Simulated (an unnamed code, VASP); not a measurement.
# NaH in two plane-wave programs

Aim: how closely do two programs agree when they are given the same cell, functional and k mesh? The cell is generated by rule, not measured, and may not be a known phase. The structure shown is the end of the unnamed-code relaxation below.

Main program and level: unnamed code; plane waves, with VASP 6.6.1 beside it; r2SCAN.

**1. Set-up**

Symmetry: I4/mmm, No. 139, tetragonal system. The conventional cell has a = 3.394 Å, b = 3.394 Å, c = 4.791 Å, α = 90.00°, β = 90.00°, γ = 90.00°. Nearest to H lie 6 Na at 2.40 Å. Na has 6 H at 2.40 Å nearest. Farther neighbours are not listed.

**2. The unnamed code: relaxation, r2SCAN**

The unnamed code runs on its default PAW (the set named soft_2) files.

This run makes the geometry at which the two programs are then compared.

Contents of input.yaml:

```yaml
crystal:
  lattice:
    - [3.394, 0.0, 0.0]
    - [0.0, 3.394, 0.0]
    - [0.0, 0.0, 4.8681114185]
  atoms:
    - { symbol: H, position: [0.0, 0.0, 0.0] }
    - { symbol: Na, position: [0.5, 0.5, 0.0] }
    - { symbol: H, position: [0.5, 0.5, 0.5] }
    - { symbol: Na, position: [0.0, 0.0, 0.5] }
kpoints:
  mp_grid: { grid: [8, 8, 6] }
scf:
  occupations: { method: fixed }
  max_iter: 120
hamiltonian:
  xc: r2scan
output: {}
relax:
  f_tol: 0.01
  max_steps: 40
  cell: { fix: [a, b, angles] }
```

Run with:

```console
> dft run input.yaml --threads 4 --pin off --max-ram 8192MiB --backend cpu --events-out ev --progress --plain --runs-dir out
```

Numbers of over 12 decimals in the logs are rounded to 6 here.

Log:

```text
Engine: dft, aarch64-unknown-linux-gnu
Pseudopotentials: kind: paw
Pseudopotential: H, paw, valence charge 1, recommended cutoff 500 eV (meta_gga), H.paw
Pseudopotential: Na, paw, valence charge 9, recommended cutoff 500 eV (meta_gga), Na.paw
Functional definition: r2SCAN
  parameter k0 = 0.174
  parameter k1 = 0.065
  parameter a1 = 4.9479
  exchange = r2scan_x(k0 = k0, k1 = k1, a1 = a1)
  correlation = r2scan_c
Crystal: 4 atoms, lattice volume = 56.077 Å³
Basis set: ecut = 500 eV, 1433 PW (Γ), exchange–correlation on 100×100×144 points (64 copies of the dense FFT grid, shifted against one another)
Bands: 14, of which v1, the nominal top of the filled ones, is band 10 counted from 1 (9 counted from 0)
Symmetry: 32 space group operations
Space group: I4/mmm (ITA 139), of the structure as read, at distance tolerance 3.8e-5 Å
k-points: 60 of 384
Non-local potential: H, projectors of the file, l = 0: 2, l = 1: 1
Non-local potential: Na, projectors of the file, l = 0: 3, l = 1: 2, l = 2: 1
PAW form: soft (Blöchl's): semilocal exchange-correlation on the pseudo side does not see the compensation charge
PAW frozen core: Na, regenerated for the run's functional (the file was generated under x = pbe(κ = 0.804, μ = 0.219515), c = pbe(β = 0.066725))
PAW one-centre angular grid: H, 302 points (default); XC on 160 Gauss nodes
PAW one-centre angular grid: Na, 302 points (default); XC on 339 of its mesh's 2595 points in the sphere
Initial density: superposition of atomic densities (neutral atoms: chi_scale 0, normalization atom), corrected by the library's trained network
Initial wavefunctions: pseudopotential atomic-orbital guess
Functional: x = r2scan, c = r2scan; τ floored in thin density (d = 2e-4 eV/Å³)
SCF iter   1: F=—  HF=-3010.271788 eV  |F-HF|=—  |Δ(HF+E_count)|=         —  Δρ=7.80e-3  dr2=1.63e-2  dr2_τ=1.63e-3  ethr=1.77e-3  ⟨swp⟩=3.7  Hψ=3569  notcnv=0  defer=93
preconditioner: auto → none  [insulator: Δε(μ)=4.300 eV  Ē_g=8.864 eV  n_scr=14 (ndim 8)  ℏωp=9.9 eV  f_vac=0.000  ε∞_Penn≈2.3]
SCF iter   2: F=—  HF=-3010.270009 eV  |F-HF|=—  |Δ(HF+E_count)|=   1.78e-3  Δρ=1.66e-3  dr2=1.14e-3  dr2_τ=3.76e-4  ethr=8.17e-5  ⟨swp⟩=2.0  Hψ=2056  notcnv=0  defer=108
SCF iter   3: F=—  HF=-3010.270491 eV  |F-HF|=—  |Δ(HF+E_count)|=   4.82e-4  Δρ=4.39e-4  dr2=4.74e-5  dr2_τ=1.08e-5  ethr=5.70e-6  ⟨swp⟩=3.0  Hψ=1562  notcnv=0  defer=118
SCF iter   4: F=—  HF=-3010.270581 eV  |F-HF|=—  |Δ(HF+E_count)|=   8.98e-5  Δρ=1.25e-4  dr2=2.50e-6  dr2_τ=8.33e-7  ethr=2.37e-7  ⟨swp⟩=2.0  Hψ=1544  notcnv=0  defer=102
iter 5 did not close the SCF: its close was put off for the readings that it lacked (scf_convergence_deferred on its scf_iter line)
SCF iter   5: F=-3010.270587 eV  HF=-3010.270587 eV  |F-HF|=8.98e-9  |Δ(HF+E_count)|=   6.26e-6  Δρ=7.48e-6  dr2=1.97e-8  dr2_τ=8.42e-10  ethr=1.25e-8  ⟨swp⟩=2.0  Hψ=1440  notcnv=0  defer=118
SCF iter   6: F=-3010.270587 eV  HF=-3010.270587 eV  |F-HF|=1.47e-10  |Δ(HF+E_count)|=   5.45e-9  Δρ=6.21e-7  dr2=1.28e-10  dr2_τ=6.61e-12  ethr=9.87e-11  ⟨swp⟩=1.0  Hψ=2521  notcnv=0
SCF 1 converged in 6 iterations: F = -3010.270587 eV  dr2 = 1.28e-10
  greatest PAW one-centre occupation: 1.000 electrons in one spin orbital (limit 2), on the Na atom at site 3 (counted from 0), in its partial waves of l = 0
relax step   1: F+E_penalty+E_count = -3010.27058734 eV  Δ(F+E_penalty+E_count) = +0.000e0 eV  max|allowed force component| = 1.711e-29 eV/Å  Δτ_max = 0.0000 Å  P = -0.398 GPa  Ω = 56.077 Å³  fix = [a, b, alpha, beta, gamma]  reactions: a -0.240, b -0.240 GPa  (6 SCF iters, dr2 threshold 1.00e-7 eV, accepted)
[...]
relax step   2: F+E_penalty+E_count = -3010.27244967 eV  Δ(F+E_penalty+E_count) = -1.862e-3 eV  max|allowed force component| = 1.230e-29 eV/Å  Δτ_max = 0.0000 Å  P = -0.158 GPa  Ω = 55.488 Å³  energy of the carried Pulay correction = +9.108e-5 eV  fix = [a, b, alpha, beta, gamma]  reactions: a -0.117, b -0.117 GPa  (4 SCF iters, dr2 threshold 4.00e-7 eV, accepted)
[...]
relax step   3: F+E_penalty+E_count = -3010.27270438 eV  Δ(F+E_penalty+E_count) = -2.547e-4 eV  max|allowed force component| = 2.784e-30 eV/Å  Δτ_max = 0.0000 Å  P = -0.028 GPa  Ω = 55.190 Å³  energy of the carried Pulay correction = +1.375e-4 eV  fix = [a, b, alpha, beta, gamma]  reactions: a -0.052, b -0.052 GPa  (4 SCF iters, dr2 threshold 1.44e-7 eV, accepted)
[...]
relax step   4: F+E_penalty+E_count = -3010.27257792 eV  Δ(F+E_penalty+E_count) = +1.265e-4 eV  max|allowed force component| = 1.753e-30 eV/Å  Δτ_max = 0.0000 Å  P = -0.031 GPa  Ω = 55.190 Å³  fix = [a, b, alpha, beta, gamma]  reactions: a -0.053, b -0.053 GPa  stress off target by 1.45e-2 GPa on what of the cell is left free  SCF on the basis re-selected at this cell (its energy is not comparable with the rows above)  (4 SCF iters)
basis re-selected at this cell: Δ(F+E_penalty+E_count) = +1.265e-4 eV, ΔP = -0.003 GPa vs the last step (what re-selecting the basis moved, of the pressure what is left beyond the Pulay correction that the steps carried, after the strain that the cell walked since its last selection, with what the two solves' SCF thresholds leave and, on support functions, any second-order correction that the steps lacked; it is no m [...]
SCF converged after 4 iterations
Free energy (F): -3010.272578 eV
Harris-Foulkes:  -3010.272578 eV  (|F-HF|=1.46e-11)
Internal energy: -3010.272578 eV  (E = F + TS)
E sigma→0 (E₀):  -3010.272578 eV
Fermi energy:    0.615601 eV
--- Per-component energies (eV) ---
  E_band       = -475.395115
  E_kinetic    = 268.910174
  E_local      = -2648.951476  (includes V_loc(G=0)·N_el)
  E_nonlocal   = 234.771719
  E_hartree    = 950.860516
  E_xc         = -92.024056
  E_vxc        = -135.691775  (∫ρ·V_xc dr)
  E_paw        = -536.336769  (= ΣΔE_a)
  E_vpaw       = -106.779283  (= ΣTr[D̂ρ^β])
  E_aug_tail   = -0.000876  (compensation charges beyond the density's cutoff)
  E_vtau       = 10.625112  (kinetic-family band-sum trace: ∫τ·v_τ [+ j·A + Jᵃ·Aᵃ] dr)
  E_ewald      = -1187.449277
  E_core_change = -0.052535  (= ΣΔE_core)
  E_smearing   = -0.000000  (= −TS)
  E_closure    = -0.000000  (closes the sum)
  Σ components = -3010.272578   (vs F -3010.272578, Δ=0.00e0)
--- Forces (eV/Å), atoms counted from 1 ---
  atom   1  H     -0.00000000    -0.00000000     0.00000000
  atom   2  Na     0.00000000     0.00000000     0.00000000
  atom   3  H      0.00000000     0.00000000     0.00000000
  atom   4  Na     0.00000000     0.00000000     0.00000000
  max |Σ_I F_I| component: 4.44e-30 eV/Å
--- Stress (GPa, compression-positive) ---
       -0.053480       0.000000       0.000000
       -0.000000      -0.053480       0.000000
        0.000000       0.000000       0.014481
  P = ⅓ Tr σ = -0.0308 GPa (-0.308 kbar)
--- Relaxed structure (3 steps of the walk, 3 accepted, 1 SCFs on fresh bases) ---
  F+E_penalty+E_count = -3010.27257792 eV   max|allowed force component| = 1.753e-30 eV/Å   (the final SCF, on the basis selected at the relaxed cell)
  cell:  # Å, volume = 55.1903 Å³
    - [3.394, 0, 0.0]
    - [0, 3.394, 0.0]
    - [0.0, 0.0, 4.791141]
  atoms:
    - { symbol: H, position: [0, 0, 0] }
    - { symbol: Na, position: [0.5, 0.5, 0] }
    - { symbol: H, position: [0.5, 0.5, 0.500000] }
    - { symbol: Na, position: [0, 0, 0.500000] }
```

Wall time 4.4 s (4 threads of Arm Neoverse V2, shared host); peak memory 0.45 GiB.

Reading the cycles: dr2 is the Hartree energy of the density residual (eV), the measure of convergence; HF is the Harris–Foulkes estimate of the energy, which meets the free energy F at convergence.

**3. VASP: single point, r2SCAN**

The same cell, functional and mesh now go to VASP, with its own data sets.

Lines of VASP's logs that name or quote its potential files are left out.

Contents of INCAR:

```
PREC = Accurate
ENCUT = 520
EDIFF = 1E-6
ISMEAR = 0
SIGMA = 0.01
LREAL = F
LASPH = T
NELM = 60
ALGO = Normal
ISIF = 2
LWAVE = F
LCHARG = F
METAGGA = R2SCAN
LMIXTAU = T
NBANDS = 16
```

Contents of POSCAR:

```
NaH
1.0
    3.3940000000      0.0000000000      0.0000000000
    0.0000000000      3.3940000000      0.0000000000
    0.0000000000      0.0000000000      4.7911407646
H Na
2 2
Direct
    0.0000000000      0.0000000000      0.0000000000
    0.5000000000      0.5000000000      0.5000000000
    0.5000000000      0.5000000000      0.0000000000
    0.0000000000      0.0000000000      0.5000000000
```

Contents of KPOINTS:

```
regular mesh
0
Gamma
  8 8 6
```

Potentials, in the order of the species: H and Na_pv (PBE family, release 64).

Run with:

```console
> mpirun -np 1 vasp_std > vasp.out
```

Log:

```text
[banner, memory and clock lines left out]
POSCAR found type information on POSCAR H Na
 POSCAR found :  2 types and       4 ions
|                                                                             |
|                                                                             |
|     You enforced a specific xc type in the INCAR file but a different       |
|     [... a line on the potential file left out ...]
|     I HOPE YOU KNOW WHAT YOU ARE DOING!                                     |
|                                                                             |

 LDA part: xc-table for (None), standard interpolation
 POSCAR, INCAR and KPOINTS ok, starting setup
 FFT: planning ... GRIDC
 FFT: planning ... GRID_SOFT
 FFT: planning ... GRID
 WAVECAR not read
 entering main loop
N       E                     dE             d eps       ncg     rms          rms(c)
DAV:   1     0.104015717806E+03    0.10402E+03   -0.83897E+03  1920   0.109E+03
DAV:   2    -0.115300720648E+02   -0.11555E+03   -0.11223E+03  1992   0.307E+02
DAV:   3    -0.167471906267E+02   -0.52171E+01   -0.52077E+01  2552   0.678E+01
DAV:   4    -0.168160435883E+02   -0.68853E-01   -0.68850E-01  2120   0.866E+00
DAV:   5    -0.168173504347E+02   -0.13068E-02   -0.13068E-02  2568   0.114E+00    0.435E+00
DAV:   6    -0.156220784263E+02    0.11953E+01   -0.43592E-01  2192   0.882E+00    0.232E+00
DAV:   7    -0.148953599145E+02    0.72672E+00   -0.39081E-01  2240   0.684E+00    0.412E-01
DAV:   8    -0.153498467736E+02   -0.45449E+00   -0.16381E-01  1928   0.426E+00    0.479E-01
DAV:   9    -0.151555664301E+02    0.19428E+00   -0.16070E-01  1920   0.334E+00    0.589E-01
DAV:  10    -0.151869226157E+02   -0.31356E-01   -0.10787E-01  1936   0.258E+00    0.195E-01
DAV:  11    -0.152022249422E+02   -0.15302E-01   -0.39091E-03  2120   0.568E-01    0.127E-01
DAV:  12    -0.152047273382E+02   -0.25024E-02   -0.33720E-04  2176   0.197E-01    0.131E-01
DAV:  13    -0.152035300424E+02    0.11973E-02   -0.10799E-03  2096   0.442E-01    0.484E-02
DAV:  14    -0.152038538637E+02   -0.32382E-03   -0.15727E-04  1920   0.142E-01    0.339E-02
DAV:  15    -0.152059423510E+02   -0.20885E-02   -0.10013E-03  1920   0.347E-01    0.586E-03
DAV:  16    -0.152060525972E+02   -0.11025E-03   -0.88850E-05  2032   0.957E-02    0.280E-03
DAV:  17    -0.152060375514E+02    0.15046E-04   -0.12496E-05  1984   0.381E-02    0.280E-03
DAV:  18    -0.152060499377E+02   -0.12386E-04   -0.14297E-05  1944   0.395E-02    0.116E-03
DAV:  19    -0.152060467561E+02    0.31816E-05   -0.80668E-07  1912   0.975E-03    0.931E-04
DAV:  20    -0.152060439236E+02    0.28325E-05   -0.21270E-07  1520   0.536E-03    0.543E-04
DAV:  21    -0.152060431222E+02    0.80141E-06   -0.12204E-07  1016   0.477E-03
   1 F= -.15206043E+02 E0= -.15206043E+02  d E =-.145355E-34
```

Parts of OUTCAR (step 3):

```text
 ion  position               nearest neighbor table
   1  0.000  0.000  0.000-
   2  0.500  0.500  0.500-
   3  0.500  0.500  0.000-
   4  0.000  0.000  0.500-

   2 primitive cells build up your supercell.

   2 primitive cells build up your supercell.

----------------------------------------------------------------------------------------

  volume of cell :      27.5951

  direct lattice vectors                    reciprocal lattice vectors
    -1.697000000 -1.697000000 -2.395570382     0.000000000 -0.294637596 -0.208718560
     1.697000000  1.697000000 -2.395570382     0.294637596  0.000000000 -0.208718560
     1.697000000 -1.697000000  2.395570382     0.294637596 -0.294637596  0.000000000

 Following reciprocal coordinates:
            Coordinates               Weight
  0.000000  0.000000  0.000000      1.000000
  0.125000  0.000000  0.000000      4.000000
  0.250000  0.000000  0.000000      4.000000
  0.375000  0.000000  0.000000      4.000000
  0.500000  0.000000  0.000000      2.000000
  0.125000  0.125000  0.000000      4.000000
  0.250000  0.125000  0.000000      8.000000
  0.375000  0.125000  0.000000      8.000000
  0.500000  0.125000  0.000000      4.000000
  0.250000  0.250000  0.000000      4.000000
  0.375000  0.250000  0.000000      8.000000
  0.500000  0.250000  0.000000      4.000000
  0.375000  0.375000  0.000000      4.000000
  0.500000  0.375000  0.000000      4.000000
  0.500000  0.500000  0.000000      1.000000
  0.000000  0.000000  0.166667      2.000000
[...]
13       9.6194      0.00000
     14       9.6194      0.00000
     15      13.6053      0.00000
     16      13.6053      0.00000

 k-point    13 :       0.3750    0.3750    0.0000
  band No.  band energies     occupation
      1     -24.3207      2.00000
      2     -24.3174      2.00000
      3     -24.2843      2.00000
      4     -24.2774      2.00000
      5     -24.2720      2.00000
      6     -24.2715      2.00000
      7      -2.3140      2.00000
      8      -1.4763      2.00000
      9       4.1994      0.00000
     10       4.8139      0.00000
     11       7.1321      0.00000
     12       8.7355      0.00000
     13       9.8227      0.00000
     14      10.4715      0.00000
     15      10.4729      0.00000
     16      12.6833      0.00000

 k-point    14 :       0.5000    0.3750    0.0000
  band No.  band energies     occupation
      1     -24.3240      2.00000
      2     -24.3240      2.00000
      3     -24.2774      2.00000
      4     -24.2774      2.00000
      5     -24.2751      2.00000
      6     -24.2751      2.00000
      7      -1.7440      2.00000
      8      -1.7440      2.00000
      9       4.1750      0.00000
     10       4.1750      0.00000
     11       8.4167      0.00000
     12       8.4167      0.00000
     13       9.6978      0.00000
     14       9.6978      0.00000
     15      11.5319      0.00000
     16      11.5319      0.00000

 k-point    15 :       0.5000    0.5000    0.0000
  band No.  band energies     occupation
      1     -24.3283      2.00000
      2     -24.3283      2.00000
      3     -24.2767      2.00000
      4     -24.2767      2.00000
      5     -24.2762      2.00000
      6     -24.2762      2.00000
      7      -1.5616      2.00000
      8      -1.5616      2.00000
      9       3.8423      0.00000
     10       3.8423      0.00000
     11       9.4104      0.00000
     12       9.4104      0.00000
     13      10.1498      0.00000
     14      10.1498      0.00000
     15      10.1514      0.00000
     16      10.1514      0.00000

 [... further k-points ...]

------------------------ aborting loop because EDIFF is reached ----------------------------------------

  FORCE on cell =-STRESS in cart. coord.  units (eV):
  Direction    XX          YY          ZZ          XY          YZ          ZX
  --------------------------------------------------------------------------------------
  augment    90.13373    90.13373    90.08969    -0.00000    -0.00000    -0.00000
  -------------------------------------------------------------------------------------
  Total       -0.0767070     -0.0767070     -0.0968295      0.0000000      0.0000000     -0.0000000
  in kB       -2.2268099     -2.2268099     -2.8109651      0.0000000      0.0000000     -0.0000000
  external PRESSURE =      -2.4215283 kB  Pullay stress =       0.0000000 kB

 VOLUME and BASIS-vectors are now :
 -----------------------------------------------------------------------------
  energy-cutoff  :      520.00
  volume of cell :       55.19
      direct lattice vectors                 reciprocal lattice vectors
     3.394000000  0.000000000  0.000000000     0.294637596  0.000000000  0.000000000
     0.000000000  3.394000000  0.000000000     0.000000000  0.294637596  0.000000000
     0.000000000  0.000000000  4.791140765     0.000000000  0.000000000  0.208718560

 POSITION                                       TOTAL-FORCE (eV/Angst)
 -----------------------------------------------------------------------------------
      0.00000      0.00000      0.00000         0.000000      0.000000      0.000000
      1.69700      1.69700      2.39557         0.000000      0.000000      0.000000
      1.69700      1.69700      0.00000        -0.000000     -0.000000     -0.000000
      0.00000      0.00000      2.39557         0.000000      0.000000     -0.000000
 -----------------------------------------------------------------------------------
    total drift:                                0.000000      0.000000      0.000000

  FREE ENERGIE OF THE ION-ELECTRON SYSTEM (eV)
  ---------------------------------------------------
  free  energy   TOTEN  =       -15.2060431222 eV

  energy  without entropy=      -15.2060431222  energy(sigma->0) =      -15.20604312

[... 9 further parts left out ...]
```

The run ends at a pressure of -0.24 GPa.

**4. Side by side**

Known differences besides the potentials themselves: VASP keeps PBE cores, the unnamed code makes them for the functional; fixed occupations in the unnamed code, narrow Gaussian smearing in VASP; the data sets hold 20 valence electrons in the unnamed code (on its default PAW (the set named soft_2) files) and 16 in VASP; the cutoff is 500 eV in the unnamed code and 520 eV in VASP; the unnamed code's pressure holds a Pulay correction, VASP's none. Total energies have different zeros and are not compared.

Compared:

```tsv
quantity	unnamed code	VASP	difference
pressure (GPa)	-0.03	-0.24	+0.21
gap on the k mesh (eV)	4.398	4.407	-0.009
```

A gap on the mesh is an upper bound, since the band edges may lie between its points.

**5. Results**

```json
{"difference in gap on the k mesh (single point, r2SCAN)": "-0.0093 eV"}
```

What this shows: The difference in gap on the k mesh is -0.0093 eV (single point, r2SCAN), within the 0.08 eV picked in this series as the mark of a large difference. The data sets hold unlike numbers of valence electrons (20 in the unnamed code and 16 in VASP), so part of the differences may come from the potentials. 1 further pair of this series is not shown here. How closely two codes agree says nothing of how well the functional describes the real material.

[Lines on the potential files, build, host, timing and source positions are cut from VASP's logs without a mark.]

[Logs are printed without paths, hosts, clocks, repeated set-up lines and the standing remarks that a program may print on its own settings, such as how far it seeks lower states.]

[Hosts, paths, dates, database ids (printed as entryN), source tags and the programs' standing remarks are cut or masked in the printed files.]

[VASP runs that did not converge can be left out without a line of their own.]
